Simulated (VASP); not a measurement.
Calculation: PBE GGA, VASP's PBE PAW potentials (set 64) (plane waves; VASP).

VASP ran on this input.

**KPOINTS**
```
Automatic mesh
0
Gamma
8 8 8
0 0 0
```

File POSCAR:
```
EuO
1
    0.0000000000     2.5415650000     2.5415650000
    2.5415650000     0.0000000000     2.5415650000
    2.5415650000     2.5415650000     0.0000000000
Eu O
1 1
Direct
 -0.0039710000  -0.0014180000  -0.0016000000
  0.5039710000   0.5014180000   0.5016000000
```

**INCAR**
```
SYSTEM  =  EuO
PREC  =  Accurate; ENCUT  =  400; LREAL  =  .FALSE.
LASPH  =  .TRUE.
EDIFF  =  1E-6; NELM  =  100; ALGO  =  Normal
LMAXMIX  =  6
ISMEAR  =  0; SIGMA  =  0.1
GGA  =  PE
ISPIN  =  2
ISIF  =  2
LWAVE  =  .FALSE.; LCHARG  =  .FALSE.; LORBIT  =  11
```

POTCAR, in this order: Eu O (PBE.64 set). Program: vasp_std. The INCAR's line for the spin-polarised start is left out here.

Problem. What will the output report for the number of irreducible k-points (NKPTS), largest plane-wave count, number of space-group operations, FFT grid (NGX, NGY, NGZ)?

Solution. 
```
Property                                       Value
--------------------------------------  ------------
number of irreducible k-points (NKPTS)           260
largest plane-wave count                         609
number of space-group operations                   1
FFT grid (NGX, NGY, NGZ)                24 × 24 × 24
```

The structure comes from a computed database's EuO entry; how it stands against other phases isn't given here. The cell was not relaxed at this level, atoms are displaced from their ideal sites.
